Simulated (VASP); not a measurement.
Consider the following.

```yaml
crystal:
  lattice:
    - [1.23367, -2.13678, 0.00000]
    - [1.23367, 2.13678, 0.00000]
    - [0.00000, 0.00000, 7.92714]
  atoms:
    - { symbol: C, position: [0.00000, 0.00000, 0.25000] }
    - { symbol: C, position: [0.00000, 0.00000, 0.75000] }
    - { symbol: C, position: [0.33333, 0.66667, 0.25000] }
    - { symbol: C, position: [0.66667, 0.33333, 0.75000] }
```

Calculation: PBE GGA, VASP's PBE PAW potentials (set 64) (plane waves; VASP 6.6.1). Settings: 600 eV cut-off, 24×24×8 Γ-centred mesh, Gaussian smearing of 0.050 eV, potentials C.

Without a dispersion term in the relaxation, distances and binding between the weakly bound layers, chains or molecules are unreliable, and so is what depends on them.

Each row applies one change to this cell, which was relaxed at other settings and keeps the small stress of the first row; at a fixed cut-off the stress holds a Pulay part, so it need not integrate to ΔE. Here the mismatch is as large as σzz itself: σzz passes through zero near +1.0 % while the energy is still falling at +3.0 %, so that zero does not mark the energy minimum along z. Stress is in GPa, positive when the cell is compressed.

```tsv
change	ΔE (meV/atom)	σxx	σyy	σzz	largest shear component, with its sign (GPa)	largest force (eV/Å)
none	0.0	-0.24	-0.24	0.05	0.00	0.000
uniaxial strain of +0.5 % along z	-0.1	-0.24	-0.24	0.03	0.00	0.000
uniaxial strain of -0.5 % along z	0.1	-0.25	-0.25	0.09	0.00	0.000
uniaxial strain of +1.0 % along z	-0.2	-0.24	-0.24	0.00	0.00	0.000
uniaxial strain of -1.0 % along z	0.2	-0.25	-0.25	0.12	0.00	0.000
uniaxial strain of +2.0 % along z	-0.4	-0.23	-0.23	-0.05	0.00	0.000
uniaxial strain of -2.0 % along z	0.5	-0.27	-0.27	0.19	0.00	0.000
uniaxial strain of +2.5 % along z	-0.4	-0.22	-0.22	-0.07	0.00	0.000
uniaxial strain of -2.5 % along z	0.7	-0.27	-0.27	0.23	0.00	0.000
uniaxial strain of +3.0 % along z	-0.5	-0.22	-0.22	-0.09	0.00	0.000
uniaxial strain of -3.0 % along z	0.9	-0.28	-0.28	0.28	0.00	0.000
```

Failed runs are left out, and for metals the shear rows, which the mesh's noise covers.

The compound is C in the graphite structure.
